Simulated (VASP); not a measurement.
# CdPd (P4/mmm) in VASP: notebook

CdPd is run at these levels: r2SCAN; tasks: single point, relaxation of cell and atoms.

Everything below comes from runs of VASP 6.6.1. Logs are shortened: lines on timing, memory, paths and dates and some standing lists are left out, and cuts for length are marked.

### Step 1. The cell of the first run

Symmetry: P4/mmm, No. 123, tetragonal system. Conventional cell: a = 3.080 Å, b = 3.080 Å, c = 3.569 Å, α = 90.00°, β = 90.00°, γ = 90.00°. Pd (site symmetry 4/mmm) has 8 Cd at 2.82 Å and 6 Pd at 3.08 to 3.57 Å within 3.7 Å. Within 3.7 Å of Cd (site symmetry 4/mmm) lie 8 Pd at 2.82 Å and 6 Cd at 3.08 to 3.57 Å.

### Step 2. Single point, r2SCAN

The input, POSCAR:

```
CdPd
1.0
    3.5694701551      0.0000000000      0.0000000000
    0.0000000000      4.3551940455      0.0000000000
    0.0000000000      0.0000000000      4.3551940455
Pd Cd
2 2
Direct
    0.0000000000      0.0000000000      0.0000000000
    0.0000000000      0.5000000000      0.5000000000
    0.5000000000      0.0000000000      0.5000000000
    0.5000000000      0.5000000000      0.0000000000
```

The input, INCAR.step1:

```
SYSTEM = CdPd
PREC     = Accurate       ! precision mode
ENCUT    = 520            ! plane-wave cutoff, eV
ISMEAR   = 1              ! smearing method
SIGMA    = 0.1            ! smearing width, eV
LREAL    = .False.        ! projectors in reciprocal space
LASPH    = .True.         ! aspherical terms in the spheres
NELM     = 100            ! most SCF steps
NBANDS   = 30             ! bands
GGA      = PE             ! functional
ALGO     = Normal         ! electronic algorithm
EDIFF    = 1E-4           ! SCF threshold, eV
LWAVE    = .True.         ! write WAVECAR
LCHARG   = .False.        ! write CHGCAR
```

The input, INCAR.step2:

```
SYSTEM = CdPd
PREC     = Accurate       ! precision mode
ENCUT    = 520            ! plane-wave cutoff, eV
EDIFF    = 1E-6           ! SCF threshold, eV
ISMEAR   = 1              ! smearing method
SIGMA    = 0.1            ! smearing width, eV
LREAL    = .False.        ! projectors in reciprocal space
LASPH    = .True.         ! aspherical terms in the spheres
NELM     = 100            ! most SCF steps
ALGO     = Normal         ! electronic algorithm
ISIF     = 2              ! what is computed and relaxed
LWAVE    = .False.        ! write WAVECAR
LCHARG   = .True.         ! write CHGCAR
METAGGA  = R2SCAN         ! meta-GGA
LMIXTAU  = .True.       
LELF     = .True.         ! ELF
LVHAR    = .True.       
NBANDS   = 30             ! bands
ISTART   = 1
```

The input, KPOINTS:

```
Automatic mesh
0
Gamma
  5 5 5
  0 0 0
```

Potentials or basis: VASP PAW PBE potentials, release 64 (Pd, Cd).

Launch:

```
$ cat potpaw_PBE.64/Pd/POTCAR potpaw_PBE.64/Cd/POTCAR > POTCAR
$ cp INCAR.step1 INCAR
$ mpirun -np 1 vasp_std > vasp.out
$ cp INCAR.step2 INCAR
$ mpirun -np 1 vasp_std > vasp.out
```

OUTCAR:

```text
SYSTEM = CdPd
   PREC = Accurate
   ENCUT = 520
   EDIFF = 1E-6
   ISMEAR = 1
   LREAL = .False.
   LASPH = .True.
   NELM = 100
   ISIF = 2
   METAGGA = R2SCAN
   ISTART = 1

 ion  position               nearest neighbor table
   1  0.000  0.000  0.000-   3 2.82   4 2.82   3 2.82   4 2.82   3 2.82   4 2.82   3 2.82   4 2.82
                             2 3.08   2 3.08   2 3.08   2 3.08
   2  0.000  0.500  0.500-   3 2.82   4 2.82   4 2.82   3 2.82   3 2.82   4 2.82   4 2.82   3 2.82
                             1 3.08   1 3.08   1 3.08   1 3.08
   3  0.500  0.000  0.500-   1 2.82   2 2.82   1 2.82   2 2.82   1 2.82   2 2.82   1 2.82   2 2.82
                             4 3.08   4 3.08   4 3.08   4 3.08
   4  0.500  0.500  0.000-   1 2.82   2 2.82   2 2.82   1 2.82   1 2.82   2 2.82   2 2.82   1 2.82
                             3 3.08   3 3.08   3 3.08   3 3.08
[... 7 lines left out ...]
 A1 = (   0.0000000000,   4.3551940455,   0.0000000000)
 A2 = (   0.0000000000,   0.0000000000,   4.3551940455)
 A3 = (   3.5694701551,   0.0000000000,   0.0000000000)

Analysis of symmetry for initial positions (statically):
=====================================================================
 Subroutine PRICEL returns following result:

  LATTYP: Found a simple tetragonal cell.
 ALAT       =     3.0795872430
 C/A-ratio  =     1.1590742114

  Lattice vectors:

 A1 = (   0.0000000000,   2.1775970227,  -2.1775970227)
 A2 = (   0.0000000000,   2.1775970227,   2.1775970228)
 A3 = (   3.5694701551,   0.0000000000,   0.0000000000)

   2 primitive cells build up your supercell.

 Routine SETGRP: Setting up the symmetry group for a
 simple tetragonal supercell.

 Subroutine GETGRP returns: Found 16 space group operations
 (whereof 16 operations were pure point group operations)
 out of a pool of 16 trial point group operations.

The static configuration has the point symmetry D_4h.

Analysis of symmetry for dynamics (positions and initial velocities):
=====================================================================
 Subroutine PRICEL returns following result:

  LATTYP: Found a simple tetragonal cell.
 ALAT       =     3.0795872430
 C/A-ratio  =     1.1590742114

  Lattice vectors:

 A1 = (   0.0000000000,   2.1775970227,  -2.1775970227)
 A2 = (   0.0000000000,   2.1775970227,   2.1775970228)
 A3 = (   3.5694701551,   0.0000000000,   0.0000000000)

   2 primitive cells build up your supercell.

[... 97 lines left out ...]
   LASPH  =      T    aspherical Exc in radial PAW
   ENCUT  =  520.0 eV  38.22 Ry    6.18 a.u.   6.64  8.10  8.10*2*pi/ulx,y,z
   NELM   =    100;   NELMIN=  2; NELMDL=  0     # of ELM steps
   EDIFF  = 0.1E-05   stopping-criterion for ELM
   LREAL  =      F    real-space projection
   EDIFFG = 0.1E-04   stopping-criterion for IOM
   NSW    =      0    number of steps for IOM
   IBRION =     -1    ionic relax: 0-MD 1-quasi-New 2-CG
   NFREE  =      0    steps in history (QN), initial steepest desc. (CG)
   ISIF   =      2    stress and relaxation
   ISYM   =      2    0-nonsym 1-usesym 2-fastsym
   POTIM  = 0.5000    time-step for ionic-motion
   TEBEG  =    0.0;   TEEND  =   0.0 temperature during run
   PSTRESS=    0.0 pullay stress
   NELECT =      44.0000    total number of electrons
   NUPDOWN=      -1.0000    fix difference up-down
   EMIN   =  10.00;   EMAX   =-10.00  energy-range for DOS
   EFERMI =   0.00;   METHOD = LEGACY
   ISMEAR =     1;   SIGMA  =   0.10  broadening in eV -4-tet -1-fermi 0-gaus
   EFERMI_NEDOS =   21; number of points for ismear=-14 and -15
   IALGO  =     38    algorithm
   IMIX   =      4    mixing-type and parameters
     AMIX     =   0.40;   BMIX     =  1.00
     AMIX_MAG =   1.60;   BMIX_MAG =  1.00
  volume/ion in A,a.u.               =      16.93       114.22
  Fermi-wavevector in a.u.,A,eV,Ry     =   1.418032  2.679693 27.358808  2.010816
  Thomas-Fermi vector in A             =   2.539200
   LORBIT       =      0    0 simple, 1 ext, 2 COOP (PROOUT), +10 PAW based schemes
   METAGGA = R2SCAN    functional components
   LHFCALC =     F    Hartree Fock is set to
   AEXX    =    0.0000 exact exchange contribution
   IVDW    =     0    specifies the selected vdW correction
   LEPSILON=     F    determine dielectric tensor
   LRPA    =     F    only Hartree local field effects (RPA)
 non-spin polarized calculation
 Methfessel and Paxton  Order N= 1 SIGMA  =   0.10
  energy-cutoff  :      520.00
  volume of cell :       67.70
 maximum number of plane-waves:      1842
 NGX is ok and might be reduce to    28
   NGX = 13   NGY = 17   NGZ = 17

 number of electron      43.9999982 magnetization

 Free energy of the ion-electron system (eV)
  ---------------------------------------------------
  ext. energy  EPLUGINS =         0.00000000
  ---------------------------------------------------
  free energy    TOTEN  =       -87.78681409 eV

  energy without entropy =      -87.78885136  energy(sigma->0) =      -87.78749318

 E-fermi :   6.1575     XC(G=0): -13.2282

 val. band max:        6.0852681103   @ k =   0.0000   0.0000   0.0000
 cond. band min:       6.2195714034   @ k =   0.4000   0.4000   0.4000
 fundamental gap:      0.1343032931
 Fermi energy:         6.1574613007

 k-point     1 :       0.0000    0.0000    0.0000
  band No.  band energies     occupation
      1      -3.6335      2.00000
      2      -3.6131      2.00000
      3      -3.4482      2.00000
      4      -3.1808      2.00000
      5      -3.1808      2.00000
      6      -2.9501      2.00000
[... 583 lines left out ...]
     29      19.1401      0.00000
     30      19.8171      0.00000

------------------------ aborting loop because EDIFF is reached ----------------------------------------

  FORCE on cell =-STRESS in cart. coord.  units (eV):
  Direction    XX          YY          ZZ          XY          YZ          ZX
  --------------------------------------------------------------------------------------
  -------------------------------------------------------------------------------------
  Total        0.4883852      0.4696667      0.4696667      0.0000000      0.0000000      0.0000000
  in kB       11.5572434     11.1142851     11.1142851      0.0000000      0.0000000      0.0000000
  external PRESSURE =      11.2619379 kB  Pullay stress =       0.0000000 kB

 VOLUME and BASIS-vectors are now :
 -----------------------------------------------------------------------------
  energy-cutoff  :      520.00
  volume of cell :       67.70
      direct lattice vectors                 reciprocal lattice vectors
     3.569470155  0.000000000  0.000000000     0.280153624  0.000000000  0.000000000
     0.000000000  4.355194046  0.000000000     0.000000000  0.229610894  0.000000000
     0.000000000  0.000000000  4.355194046     0.000000000  0.000000000  0.229610894

 POSITION                                       TOTAL-FORCE (eV/Angst)
 -----------------------------------------------------------------------------------
      0.00000      0.00000      0.00000         0.000000     -0.000000     -0.000000
      0.00000      2.17760      2.17760         0.000000     -0.000000     -0.000000
      1.78474      0.00000      2.17760        -0.000000     -0.000000      0.000000
      1.78474      2.17760      0.00000        -0.000000      0.000000     -0.000000
 -----------------------------------------------------------------------------------
    total drift:                                0.000000      0.000000      0.000000

  FREE ENERGIE OF THE ION-ELECTRON SYSTEM (eV)
  ---------------------------------------------------
  free  energy   TOTEN  =       -87.7868140877 eV

  energy  without entropy=      -87.7888513633  energy(sigma->0) =      -87.78749318
```

OUTCAR.step1:

```text
SYSTEM = CdPd
   PREC = Accurate
   ENCUT = 520
   ISMEAR = 1
   LREAL = .False.
   LASPH = .True.
   NELM = 100
[... 836 lines left out ...]
      0.00000      2.17760      2.17760         0.000000      0.000000     -0.000000
      1.78474      0.00000      2.17760         0.000000      0.000000      0.000000
      1.78474      2.17760      0.00000         0.000000     -0.000000     -0.000000
 -----------------------------------------------------------------------------------
    total drift:                                0.000000      0.000000      0.000000

  FREE ENERGIE OF THE ION-ELECTRON SYSTEM (eV)
  ---------------------------------------------------
  free  energy   TOTEN  =       -13.4058645139 eV

  energy  without entropy=      -13.4084088855  energy(sigma->0) =      -13.40671264
```

OSZICAR.step1:

```text
N       E                     dE             d eps       ncg     rms          rms(c)
DAV:   1     0.337595685655E+03    0.33760E+03   -0.22805E+04  1080   0.147E+03
DAV:   2    -0.397708372156E+01   -0.34157E+03   -0.32648E+03  1128   0.380E+02
DAV:   3    -0.138085478788E+02   -0.98315E+01   -0.97795E+01  1236   0.746E+01
DAV:   4    -0.138702133630E+02   -0.61665E-01   -0.61658E-01  1170   0.527E+00
DAV:   5    -0.138711853291E+02   -0.97197E-03   -0.97196E-03  1248   0.735E-01    0.101E+01
DAV:   6    -0.134661862486E+02    0.40500E+00   -0.79106E-01  1194   0.105E+01    0.756E+00
DAV:   7    -0.134109425233E+02    0.55244E-01   -0.19705E-01  1200   0.339E+00    0.269E+00
DAV:   8    -0.134071954204E+02    0.37471E-02   -0.31740E-02  1182   0.144E+00    0.454E-01
DAV:   9    -0.134057956708E+02    0.13997E-02   -0.55710E-03  1194   0.633E-01    0.156E-01
DAV:  10    -0.134058645139E+02   -0.68843E-04   -0.24808E-04  1024   0.126E-01
   1 F= -.13405865E+02 E0= -.13406713E+02  d E =0.254437E-02
```

It took 64 s on 1 thread of Intel Xeon Platinum 8559C (Emerald Rapids), shared host; peak memory 0.19 GiB.

What came out:

```
Free energy            : -87.7868 eV
Pressure               : 1.1 GPa
Band gap on the k mesh : zero (bands 22 and 23 overlap by 1.53 eV)
```

Levels at points of the mesh, in eV from the Fermi level:
```
           k point  band 20  band 21  band 22  band 23  band 24  band 25
(0.00, 0.00, 0.00)    -1.67    -1.05    -0.07    -0.07     3.91     4.75
```

Caveat: the PAW data sets were made with another functional, which shifts forces and pressure a little.

(Continued in part 2 of 2.)
